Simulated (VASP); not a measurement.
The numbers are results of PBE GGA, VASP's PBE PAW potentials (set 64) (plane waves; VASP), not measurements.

VASP input:

### POSCAR
```
Si slab of Si/Cu
1.0
  6.6515890000   0.0000000000   0.0000000000
 -3.3257950000   5.7604450000   0.0000000000
  0.0000000000   0.0000000000  22.0550760000
Si
18
Direct
  0.3333330000   0.0000000000   0.3756000000
  0.0000000000   0.0000000000   0.3400580000
  0.3333330000   0.3333330000   0.5177710000
  0.3333330000   0.0000000000   0.4822290000
  0.0000000000   0.0000000000   0.6599420000
  0.3333330000   0.3333330000   0.6244000000
  0.6666670000   0.6666670000   0.3756000000
  0.3333330000   0.6666670000   0.3400580000
  0.6666670000   1.0000000000   0.5177710000
  0.6666670000   0.6666670000   0.4822290000
  0.3333330000   0.6666670000   0.6599420000
  0.6666670000   1.0000000000   0.6244000000
  0.0000000000   0.3333330000   0.3756000000
  0.6666670000   0.3333330000   0.3400580000
  0.0000000000   0.6666670000   0.5177710000
  0.0000000000   0.3333330000   0.4822290000
  0.6666670000   0.3333330000   0.6599420000
  0.0000000000   0.6666670000   0.6244000000
```

INCAR:
```
SYSTEM = Si slab of Si/Cu
PREC = Normal
ENCUT = 350
EDIFF = 1E-5
NELM = 100
ALGO = Normal
LREAL = Auto
LASPH = .TRUE.
ISMEAR = 1
SIGMA = 0.1
GGA = PE
LWAVE = .TRUE.
LCHARG = .FALSE.
NELMIN = 4
LDIPOL = .TRUE.
IDIPOL = 3
DIPOL = 0.5 0.5 0.5
SYMPREC = 1E-4
IBRION = 2
ISIF = 2
NSW = 70
EDIFFG = -0.03
```

### KPOINTS
```
Automatic mesh
0
Gamma
4 4 1
0 0 0
```

POTCAR, in this order: Si (PBE.64 set). Program: vasp_std.

The run wrote:

**OSZICAR**
```
       N       E                     dE             d eps       ncg     rms          rms(c)
DAV:   1     0.292200434143E+03    0.29220E+03   -0.19565E+04   368   0.849E+02
DAV:   2    -0.637525943962E+02   -0.35595E+03   -0.34858E+03   512   0.179E+02
DAV:   3    -0.911827340257E+02   -0.27430E+02   -0.27063E+02   436   0.510E+01
DAV:   4    -0.922877384197E+02   -0.11050E+01   -0.11009E+01   552   0.116E+01
DAV:   5    -0.923171047036E+02   -0.29366E-01   -0.29358E-01   576   0.189E+00    0.139E+01
DAV:   6    -0.907695705077E+02    0.15475E+01   -0.20547E+00   424   0.376E+00    0.824E+00
DAV:   7    -0.902103274462E+02    0.55924E+00   -0.17952E+00   440   0.397E+00    0.117E+00
DAV:   8    -0.902121896353E+02   -0.18622E-02   -0.13340E-01   520   0.137E+00    0.541E-01
DAV:   9    -0.902106451441E+02    0.15445E-02   -0.19510E-02   448   0.485E-01    0.257E-01
DAV:  10    -0.902100390583E+02    0.60609E-03   -0.37991E-03   464   0.208E-01    0.135E-01
DAV:  11    -0.902094640677E+02    0.57499E-03   -0.14010E-03   464   0.976E-02    0.535E-02
DAV:  12    -0.902092212570E+02    0.24281E-03   -0.90771E-04   440   0.766E-02    0.366E-02
DAV:  13    -0.902096210446E+02   -0.39979E-03   -0.36401E-04   448   0.522E-02    0.189E-02
DAV:  14    -0.902096427381E+02   -0.21693E-04   -0.71166E-05   378   0.233E-02    0.162E-02
DAV:  15    -0.902098632785E+02   -0.22054E-03   -0.29845E-05   320   0.203E-02    0.705E-03
DAV:  16    -0.902099707537E+02   -0.10748E-03   -0.22647E-05   320   0.122E-02    0.804E-03
DAV:  17    -0.902100693993E+02   -0.98646E-04   -0.13417E-05   312   0.103E-02    0.376E-03
DAV:  18    -0.902102318466E+02   -0.16245E-03   -0.97832E-06   296   0.657E-03    0.244E-03
DAV:  19    -0.902103051862E+02   -0.73340E-04   -0.66691E-06   312   0.478E-03    0.865E-04
DAV:  20    -0.902103250513E+02   -0.19865E-04   -0.10354E-06   272   0.220E-03    0.895E-04
DAV:  21    -0.902103318829E+02   -0.68316E-05   -0.57660E-07   264   0.143E-03
   1 F= -.90210332E+02 E0= -.90206389E+02  d E =-.902103E+02
       N       E                     dE             d eps       ncg     rms          rms(c)
DAV:   1    -0.903605179047E+02   -0.15019E+00   -0.27857E+00   386   0.584E+00    0.702E-01
DAV:   2    -0.903753861765E+02   -0.14868E-01   -0.18300E-01   464   0.150E+00    0.291E-01
DAV:   3    -0.903746801108E+02    0.70607E-03   -0.10467E-02   496   0.365E-01    0.173E-01
DAV:   4    -0.903744729429E+02    0.20717E-03   -0.11027E-03   488   0.124E-01    0.718E-02
DAV:   5    -0.903745311744E+02   -0.58231E-04   -0.28610E-04   488   0.589E-02    0.193E-02
DAV:   6    -0.903745249971E+02    0.61772E-05   -0.32448E-05   384   0.217E-02
   2 F= -.90374525E+02 E0= -.90370786E+02  d E =-.164193E+00
       N       E                     dE             d eps       ncg     rms          rms(c)
DAV:   1    -0.903887368850E+02   -0.14206E-01   -0.37985E-01   386   0.215E+00    0.250E-01
DAV:   2    -0.903906103402E+02   -0.18735E-02   -0.25271E-02   464   0.554E-01    0.956E-02
DAV:   3    -0.903906051843E+02    0.51559E-05   -0.14501E-03   496   0.133E-01    0.588E-02
DAV:   4    -0.903906048688E+02    0.31551E-06   -0.94160E-05   488   0.395E-02
   3 F= -.90390605E+02 E0= -.90386192E+02  d E =-.180273E+00
       N       E                     dE             d eps       ncg     rms          rms(c)
DAV:   1    -0.903909657966E+02   -0.36061E-03   -0.12897E-02   404   0.398E-01    0.475E-02
DAV:   2    -0.903910323498E+02   -0.66553E-04   -0.83843E-04   464   0.101E-01    0.183E-02
DAV:   3    -0.903910390507E+02   -0.67009E-05   -0.46750E-05   408   0.247E-02    0.110E-02
DAV:   4    -0.903910469603E+02   -0.79096E-05   -0.38625E-06   256   0.869E-03
   4 F= -.90391047E+02 E0= -.90386542E+02  d E =-.180715E+00
       N       E                     dE             d eps       ncg     rms          rms(c)
DAV:   1    -0.904033059124E+02   -0.12267E-01   -0.15115E-01   420   0.152E+00    0.210E-01
DAV:   2    -0.904036754199E+02   -0.36951E-03   -0.11471E-02   482   0.385E-01    0.878E-02
DAV:   3    -0.904036898415E+02   -0.14422E-04   -0.73325E-04   482   0.989E-02    0.413E-02
DAV:   4    -0.904036743666E+02    0.15475E-04   -0.54438E-05   442   0.265E-02    0.198E-02
DAV:   5    -0.904036730269E+02    0.13397E-05   -0.15877E-05   300   0.168E-02
   5 F= -.90403673E+02 E0= -.90400876E+02  d E =-.126261E-01
       N       E                     dE             d eps       ncg     rms          rms(c)
DAV:   1    -0.904056274025E+02   -0.19530E-02   -0.46873E-02   420   0.845E-01    0.118E-01
DAV:   2    -0.904057504537E+02   -0.12305E-03   -0.35804E-03   482   0.214E-01    0.480E-02
DAV:   3    -0.904057554856E+02   -0.50318E-05   -0.22166E-04   488   0.544E-02    0.230E-02
DAV:   4    -0.904057508529E+02    0.46326E-05   -0.15442E-05   326   0.149E-02
   6 F= -.90405751E+02 E0= -.90403908E+02  d E =-.147039E-01
```

File OUTCAR:
```
------------------------ aborting loop because EDIFF is reached ----------------------------------------
  FORCE on cell =-STRESS in cart. coord.  units (eV):
  Direction    XX          YY          ZZ          XY          YZ          ZX
  --------------------------------------------------------------------------------------
  Total        3.9304963      3.9304962      0.0168150     -0.0000003      0.0000000      0.0000000
  in kB        7.4519163      7.4519162      0.0318799     -0.0000006      0.0000000      0.0000000
  external PRESSURE =       4.9785708 kB  Pullay stress =       0.0000000 kB
  volume of cell :      845.06
      direct lattice vectors                 reciprocal lattice vectors
     6.651589000  0.000000000  0.000000000     0.150340016  0.086798863  0.000000000
    -3.325795000  5.760445000  0.000000000     0.000000000  0.173597699  0.000000000
     0.000000000  0.000000000 22.055076000     0.000000000  0.000000000  0.045341036
 POSITION                                       TOTAL-FORCE (eV/Angst)
 -----------------------------------------------------------------------------------
     -1.10860      5.76044      8.22175        -0.000000     -0.000000      0.003155
     -3.32579      5.76044      7.53613         0.000000      0.000000      0.001595
      1.10860      1.92015     11.41489        -0.000000      0.000000      0.013613
      2.21719      0.00000     10.64018        -0.000000      0.000000     -0.013613
     -3.32579      5.76044     14.51894        -0.000000     -0.000000     -0.001595
      1.10860      1.92015     13.83332        -0.000000     -0.000000     -0.003155
      2.21720      3.84030      8.22175         0.000000     -0.000000      0.003155
     -0.00000      3.84030      7.53613         0.000000      0.000000      0.001595
      4.43439      0.00000     11.41489         0.000000      0.000000      0.013613
      2.21720      3.84030     10.64018         0.000000      0.000000     -0.013613
     -0.00000      3.84030     14.51894        -0.000000      0.000000     -0.001595
      4.43439      0.00000     13.83332         0.000000      0.000000     -0.003155
     -1.10860      1.92015      8.22175        -0.000000      0.000000      0.003155
      3.32580      1.92015      7.53613        -0.000000      0.000000      0.001595
      4.43439      3.84030     11.41489         0.000000      0.000000      0.013613
     -1.10860      1.92015     10.64018        -0.000000     -0.000000     -0.013613
      3.32580      1.92015     14.51894         0.000000      0.000000     -0.001595
     -2.21720      3.84030     13.83332         0.000000      0.000000     -0.003155
 -----------------------------------------------------------------------------------
    total drift:                               -0.000000     -0.000000      0.000000
  FREE ENERGIE OF THE ION-ELECTRON SYSTEM (eV)
  ---------------------------------------------------
  free  energy   TOTEN  =       -90.4057508529 eV

  energy  without entropy=      -90.4002221574  energy(sigma->0) =      -90.40390795

 reached required accuracy - stopping structural energy minimisation
```
(Selected blocks of OUTCAR.)

**CONTCAR**
```
Si slab of Si/Cu
   1.00000000000000
     6.6515890000000004    0.0000000000000000    0.0000000000000000
    -3.3257949999999998    5.7604449999999998    0.0000000000000000
     0.0000000000000000    0.0000000000000000   22.0550759999999997
  Si
    18
Direct
     0.3333330000000032    1.0000000000000000    0.3727827283090376
     0.0000000000000000    1.0000000000000000    0.3416960389378776
     0.3333330000000032    0.3333330000000032    0.5175630107765271
     0.3333330000000032    0.0000000000000000    0.4824369892234728
     0.0000000000000000    1.0000000000000000    0.6583039610621223
     0.3333330000000032    0.3333330000000032    0.6272172716909625
     0.6666669999999968    0.6666669999999968    0.3727827283090376
     0.3333330000000032    0.6666669999999968    0.3416960389378776
     0.6666669999999968    0.0000000000000000    0.5175630107765271
     0.6666669999999968    0.6666669999999968    0.4824369892234728
     0.3333330000000032    0.6666669999999968    0.6583039610621223
     0.6666669999999968    0.0000000000000000    0.6272172716909625
     0.0000000000000000    0.3333330000000032    0.3727827283090376
     0.6666669999999968    0.3333330000000032    0.3416960389378776
     1.0000000000000000    0.6666669999999968    0.5175630107765271
     0.0000000000000000    0.3333330000000032    0.4824369892234728
     0.6666669999999968    0.3333330000000032    0.6583039610621223
     0.0000000000000000    0.6666669999999968    0.6272172716909625
```

### OUTCAR
```
 val. band max:       -0.3358349988   @ k =   0.2500  -0.0000   0.0000

 cond. band min:      -0.2494879646   @ k =   0.5000  -0.0000   0.0000


 Fermi energy:        -0.2865194144

 k-point     1 :       0.0000    0.0000    0.0000
  band No.  band energies     occupation
      1     -11.9329      2.00000
      2     -11.2264      2.00000
      3     -10.3276      2.00000
      4      -8.8903      2.00000
      5      -8.8903      2.00000
      6      -8.8903      2.00000
      7      -8.8902      2.00000
      8      -7.7327      2.00000
      9      -7.7326      2.00000
     10      -7.6959      2.00000
     11      -7.6959      2.00000
     12      -7.0861      2.00000
     13      -7.0861      2.00000
     14      -7.0861      2.00000
     15      -7.0861      2.00000
     16      -6.0537      2.00000
     17      -4.4036      2.00000
     18      -4.4036      2.00000
     19      -4.4036      2.00000
     20      -4.4036      2.00000
     21      -4.3900      2.00000
     22      -4.3900      2.00000
     23      -3.8260      2.00000
     24      -2.5984      2.00000
     25      -2.5983      2.00000
     26      -2.5983      2.00000
     27      -2.5983      2.00000
     28      -1.3385      2.00000
     29      -1.3385      2.00000
     30      -1.0001      2.00000
     31      -1.0001      2.00000
     32      -0.8880      2.00000
     33      -0.7189      2.00000
     34      -0.7188      2.00000
     35      -0.5464      2.00147
     36      -0.5464      2.00147
     37      -0.0691     -0.00876
     38      -0.0691     -0.00874
     39       0.7480     -0.00000
     40       1.4545     -0.00000
     41       2.2369      0.00000
     42       2.3042      0.00000
     43       2.3042      0.00000
     44       2.3042      0.00000
     45       2.3042      0.00000
     46       2.5282      0.00000

 k-point     2 :       0.2500   -0.0000    0.0000
  band No.  band energies     occupation
      1     -11.6907      2.00000
      2     -10.9851      2.00000
...
```

The cell is a thin slab with vacuum, built from Si (diamond): three buckled bilayers stacked along the body diagonal of the cubic cell, with both faces bare and unreconstructed. It holds no Cu. The relaxation kept the starting symmetry and was run without spin polarisation, so this is the ideal, non-magnetic surface, not the reconstructed one of real silicon. Its half-filled dangling-bond bands cross the Fermi level and the slab is metallic: the "val. band max" and "cond. band min" lines only give the nearest levels below and above the Fermi energy on this coarse k-mesh, and do not mark a band gap.
